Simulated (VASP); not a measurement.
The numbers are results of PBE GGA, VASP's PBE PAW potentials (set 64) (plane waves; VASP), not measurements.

The input files of a VASP run:

**INCAR**
```
SYSTEM=Sb in layer 2 of a Ge(100) film
PREC=Normal; ENCUT=450; LREAL=Auto
LASPH=T; SYMPREC=1E-4
EDIFF=1E-6; NELM=100; NELMIN=4
ALGO=Normal; LMAXMIX=4
ISMEAR=0; SIGMA=0.05
GGA=PE
ISPIN=2; MAGMOM=60*0.0167; NUPDOWN=1
LWAVE=F; LCHARG=F; LORBIT=11
LVHAR=T
DIPOL=0.5 0.5 0.5
LDIPOL=T; IDIPOL=3
```

KPOINTS:
```
K-points
0
gamma
 3 3 1
```

POSCAR:
```
Sb in layer 2 of a Ge(100) film
1
    8.1458700000     0.0000000000     0.0000000000
    0.0000000000     8.1458700000     0.0000000000
    0.0000000000     0.0000000000    31.3220000000
Ge Sb H
43 1 16
Direct
  0.9977842831   0.9998365090   0.2695336450
  0.2477106036   0.0011211969   0.3144106147
  0.2491904391   0.2502945210   0.3606393994
  0.9998542204   0.2500671150   0.4067430093
  0.9995795437   0.9998600096   0.4529802607
  0.2500144806   0.9999304865   0.4989286343
  0.2498532052   0.2497793831   0.5450460978
  0.0003010430   0.2532796854   0.5913250961
  0.9883748052   0.9996233055   0.6358923419
  0.2514097020   0.2688206347   0.7353492192
  0.9973598896   0.5000322529   0.2699502114
  0.2470559433   0.5008575377   0.3148657511
  0.2495461160   0.7516333203   0.3606093715
  0.9996022879   0.7504193051   0.4066451951
  0.0000461644   0.5004346537   0.4526573730
  0.2499833100   0.5001130167   0.4988656027
  0.2508092557   0.7501298326   0.5450470798
  0.0011066798   0.7463065138   0.5912823071
  0.9998540117   0.4999823937   0.6385799843
  0.2521371534   0.4996913113   0.6844435146
  0.2515048427   0.7310922421   0.7353800108
  0.4981152735   0.0002289169   0.2695016549
  0.7474764052   0.0008051499   0.3145665470
  0.7492049678   0.2506255650   0.3606704238
  0.4995048373   0.2498846656   0.4067218031
  0.5001169737   0.9999735090   0.4529701498
  0.7500329120   0.9998993918   0.4990450956
  0.7506705524   0.2508536928   0.5449709301
  0.5002713074   0.2536251301   0.5912157588
  0.5164023498   0.0000714687   0.6358056165
  0.7527966102   0.9999917714   0.6856105561
  0.7520390602   0.2505909501   0.7300137031
  0.4970644464   0.5002802408   0.2699178473
  0.7468723718   0.5006736284   0.3147709864
  0.7493434002   0.7511011211   0.3606110690
  0.4994532434   0.7502683369   0.4067732955
  0.4996436595   0.5000019988   0.4526749578
  0.7500528795   0.4998852914   0.4985563741
  0.7509551741   0.7488455340   0.5449139794
  0.5010758197   0.7463166757   0.5913003787
  0.5038381106   0.4997627397   0.6387090881
  0.7527316163   0.4999142557   0.6849861752
  0.7518635546   0.7491148931   0.7300580314
  0.2535843179   0.9997734463   0.6874079531
  0.9984957239   0.1508513835   0.2393452135
  0.9986165263   0.8487298750   0.2394990194
  0.4028960078   0.2614740374   0.7653965620
  0.0980767474   0.2580456095   0.7647210261
  0.9989230825   0.6507189149   0.2396424583
  0.9990099684   0.3487451968   0.2398329765
  0.4026732638   0.7377183792   0.7655151036
  0.0981976045   0.7411484211   0.7647315264
  0.4995727690   0.1511268461   0.2392798454
  0.4995033756   0.8488090153   0.2394742267
  0.9006402246   0.2484534752   0.7611971588
  0.6013367178   0.2473310150   0.7605197063
  0.4989197166   0.6507864783   0.2396340536
  0.4987894546   0.3489694225   0.2398210273
  0.9006109154   0.7513239851   0.7611740157
  0.6012330772   0.7524293461   0.7605459854
```

POTCAR, in this order: Ge Sb H (PBE.64 set). Program: vasp_std. Read from the step before: WAVECAR.

What VASP printed:

### OSZICAR
```
       N       E                     dE             d eps       ncg     rms          rms(c)
DAV:   1    -0.245155014169E+03   -0.24516E+03   -0.37493E-03  3848   0.357E-01    0.649E-02
DAV:   2    -0.245155675394E+03   -0.66123E-03   -0.16446E-02  4240   0.742E-01    0.941E-02
DAV:   3    -0.245153117536E+03    0.25579E-02   -0.41916E-03  4056   0.395E-01    0.837E-03
DAV:   4    -0.245153126940E+03   -0.94041E-05   -0.13441E-04  3512   0.204E-02    0.461E-03
DAV:   5    -0.245153128247E+03   -0.13066E-05   -0.13013E-05  3112   0.743E-03    0.299E-03
DAV:   6    -0.245153129421E+03   -0.11743E-05   -0.66113E-07  2088   0.181E-03    0.194E-03
DAV:   7    -0.245153132125E+03   -0.27040E-05   -0.40842E-07  1968   0.152E-03    0.673E-04
DAV:   8    -0.245153133610E+03   -0.14851E-05   -0.22175E-07  1872   0.956E-04    0.561E-04
DAV:   9    -0.245153134588E+03   -0.97714E-06   -0.56356E-08  1784   0.471E-04
   1 F= -.24515313E+03 E0= -.24515220E+03  d E =-.186631E-02  mag=     1.0000
```

**OUTCAR**
```
------------------------ aborting loop because EDIFF is reached ----------------------------------------
  FORCE on cell =-STRESS in cart. coord.  units (eV):
  Direction    XX          YY          ZZ          XY          YZ          ZX
  --------------------------------------------------------------------------------------
  Total       16.1125365     16.4695500     -0.5856363      0.0454940      0.0758784     -0.3581891
  in kB       12.4208141     12.6960282     -0.4514546      0.0350703      0.0584930     -0.2761204
  external PRESSURE =       8.2217959 kB  Pullay stress =       0.0000000 kB
  volume of cell :     2078.38
      direct lattice vectors                 reciprocal lattice vectors
     8.145870000  0.000000000  0.000000000     0.122761596  0.000000000  0.000000000
     0.000000000  8.145870000  0.000000000     0.000000000  0.122761596  0.000000000
     0.000000000  0.000000000 31.322000000     0.000000000  0.000000000  0.031926441
 POSITION                                       TOTAL-FORCE (eV/Angst)
 -----------------------------------------------------------------------------------
      8.12782      8.14454      8.44233        -0.000296      0.048380      0.010983
      2.01782      0.00913      9.84797         0.026854     -0.001344     -0.009388
      2.02987      2.03887     11.29595         0.022309      0.009666     -0.010362
      8.14468      2.03701     12.74000        -0.036987     -0.014562      0.017793
      8.14245      8.14473     14.18825         0.013108      0.029713     -0.013114
      2.03659      8.14530     15.62744        -0.008310      0.001179     -0.032546
      2.03527      2.03467     17.07193         0.005852      0.008486      0.014346
      0.00245      2.06318     18.52148         0.015080     -0.014373      0.002674
      8.05117      8.14280     19.91742         0.012467      0.004511     -0.020473
      2.04795      2.18978     23.03261        -0.000839     -0.047410      0.004997
      8.12436      4.07320      8.45538        -0.005272     -0.001482     -0.016786
      2.01249      4.07992      9.86223         0.005376      0.003878      0.002871
      2.03277      6.12271     11.29501        -0.012581     -0.007759     -0.019983
      8.14263      6.11282     12.73694         0.001983     -0.005411     -0.004816
      0.00038      4.07648     14.17813         0.008473      0.004672      0.008133
      2.03633      4.07386     15.62547        -0.001933     -0.003214     -0.012042
      2.04306      6.11046     17.07196         0.006917     -0.010766      0.028889
      0.00901      6.07932     18.52014        -0.000851      0.024896     -0.018088
      8.14468      4.07279     20.00160         0.019154     -0.013320      0.020733
      2.05388      4.07042     21.43814         0.001698      0.033009     -0.012611
      2.04873      5.95538     23.03357        -0.003660     -0.000125     -0.022813
      4.05758      0.00186      8.44133        -0.001511      0.005353     -0.006858
      6.08885      0.00656      9.85285         0.036404      0.013455      0.003525
      6.10293      2.04156     11.29692         0.013573     -0.004488     -0.015379
      4.06890      2.03553     12.73934        -0.016296     -0.006916     -0.014392
      4.07389      8.14565     14.18793        -0.004864      0.006755      0.017307
      6.10967      8.14505     15.63109        -0.002714      0.002606     -0.007606
      6.11486      2.04342     17.06958        -0.035782      0.008493      0.011995
      4.07515      2.06600     18.51806         0.009164     -0.022620      0.012753
      4.20655      0.00058     19.91470         0.032029     -0.005467      0.007466
      6.13218      8.14580     21.47469         0.001437     -0.019276     -0.005174
      6.12601      2.04128     22.86549        -0.016958     -0.016063      0.014182
      4.04902      4.07522      8.45437         0.007174     -0.012101      0.000051
      6.08393      4.07842      9.85926         0.020551      0.015933      0.008509
      6.10405      6.11837     11.29506        -0.020661     -0.008576      0.006503
      4.06848      6.11159     12.74095         0.009282      0.000868     -0.035160
      4.07003      4.07295     14.17869        -0.015188     -0.004041      0.019555
      6.10983      4.07200     15.61578         0.002608     -0.003395      0.009119
      6.11718      6.10000     17.06780        -0.001407     -0.012358      0.026065
      4.08170      6.07940     18.52071        -0.015087      0.017992      0.000749
      4.10420      4.07100     20.00565         0.020195      0.003746      0.040373
      6.13165      4.07224     21.45514        -0.000637     -0.003695      0.004898
      6.12458      6.10219     22.86688        -0.010679      0.024403     -0.000392
      2.06566      8.14402     21.53099        -0.066608     -0.002796      0.044119
      8.13362      1.22882      7.49677        -0.001895     -0.010795     -0.008443
      8.13460      6.91364      7.50159        -0.000821     -0.020398     -0.021412
      3.28194      2.12993     23.97375         0.017125      0.010044      0.008999
      0.79892      2.10201     23.95259        -0.000168      0.020165     -0.001045
      8.13710      5.30067      7.50608        -0.007230     -0.011913     -0.001361
      8.13781      2.84083      7.51205        -0.006137      0.009417      0.005608
      3.28012      6.00936     23.97746         0.026163     -0.007856      0.012015
      0.79990      6.03730     23.95292        -0.013468     -0.017329      0.004952
      4.06945      1.23106      7.49472        -0.005010     -0.010871     -0.007213
      4.06889      6.91429      7.50081        -0.007401      0.003886     -0.005361
      7.33650      2.02387     23.84222        -0.004483     -0.011888     -0.006412
      4.89841      2.01473     23.82100         0.007918     -0.002713     -0.017377
      4.06414      5.30122      7.50582        -0.008764      0.008872     -0.014203
      4.06307      2.84266      7.51167        -0.008739      0.007809      0.002873
      7.33626      6.12019     23.84149        -0.001613      0.008021     -0.002536
      4.89757      6.12919     23.82182         0.001956     -0.000888     -0.009685
 -----------------------------------------------------------------------------------
    total drift:                               -0.020497      0.082979     -0.418258
  FREE ENERGIE OF THE ION-ELECTRON SYSTEM (eV)
  ---------------------------------------------------
  free  energy   TOTEN  =      -245.1531345876 eV

  energy  without entropy=     -245.1512682745  energy(sigma->0) =     -245.15220143

 total charge

# of ion       s       p       d       tot
------------------------------------------
    1        1.103   1.366   0.081   2.550
    2        1.122   1.237   0.053   2.412
    3        1.132   1.211   0.055   2.398
    4        1.135   1.206   0.054   2.395
    5        1.136   1.205   0.054   2.395
    6        1.139   1.204   0.055   2.397
    7        1.140   1.200   0.054   2.394
    8        1.139   1.202   0.055   2.395
    9        1.154   1.180   0.054   2.389
   10        1.113   1.341   0.080   2.535
   11        1.103   1.366   0.081   2.550
   12        1.122   1.237   0.054   2.413
   13        1.132   1.211   0.055   2.397
   14        1.135   1.207   0.055   2.397
   15        1.136   1.206   0.055   2.397
   16        1.141   1.201   0.054   2.396
   17        1.140   1.200   0.054   2.394
   18        1.139   1.201   0.055   2.395
   19        1.139   1.203   0.055   2.397
   20        1.136   1.222   0.055   2.412
   21        1.113   1.341   0.081   2.535
   22        1.103   1.365   0.081   2.549
   23        1.123   1.236   0.053   2.412
   24        1.132   1.210   0.055   2.397
...
```
(Selected blocks of OUTCAR.)

### OUTCAR
```
 val. band max:        0.3131885200   @ k =   0.0000   0.0000   0.0000

 cond. band min:      -0.1126905099   @ k =   0.0000   0.0000   0.0000


 Fermi energy:         0.3650979044

 spin component 1

 k-point     1 :       0.0000    0.0000    0.0000
  band No.  band energies     occupation
      1     -12.5332      1.00000
      2     -12.1754      1.00000
      3     -11.7486      1.00000
      4     -11.2567      1.00000
      5     -11.0703      1.00000
      6     -10.9997      1.00000
      7     -10.8243      1.00000
      8     -10.7268      1.00000
      9     -10.6458      1.00000
     10     -10.6264      1.00000
     11     -10.5461      1.00000
     12     -10.5367      1.00000
     13     -10.4927      1.00000
     14     -10.4595      1.00000
     15     -10.3533      1.00000
     16     -10.3177      1.00000
     17      -9.8081      1.00000
     18      -9.5027      1.00000
     19      -9.4366      1.00000
     20      -9.2989      1.00000
     21      -9.0162      1.00000
     22      -8.9700      1.00000
     23      -8.9084      1.00000
     24      -8.8144      1.00000
     25      -8.7558      1.00000
     26      -8.7036      1.00000
     27      -8.6600      1.00000
     28      -8.6247      1.00000
     29      -8.6031      1.00000
     30      -8.3574      1.00000
     31      -7.8501      1.00000
     32      -7.5085      1.00000
     33      -7.4431      1.00000
     34      -7.3350      1.00000
     35      -7.2192      1.00000
     36      -7.1763      1.00000
     37      -7.1080      1.00000
     38      -6.9168      1.00000
     39      -6.8829      1.00000
     40      -6.7705      1.00000
     41      -6.7004      1.00000
     42      -6.2569      1.00000
     43      -6.1173      1.00000
     44      -5.8129      1.00000
     45      -5.7471      1.00000
     46      -5.5962      1.00000
     47      -4.9859      1.00000
     48      -4.4113      1.00000
     49      -4.4049      1.00000
...
```

This is a single-point run: the electronic steps converged, but the atoms were not moved, and the largest force left is 0.08 eV/Å. The total moment of 1 μB is held by NUPDOWN=1, so it is an input and doesn't show that the ground state is magnetic.  Unless said otherwise, spin-orbit coupling is left out, though it shifts the bands of the heavy elements here.

The cell is a thin slab with vacuum, built from Ge (diamond).
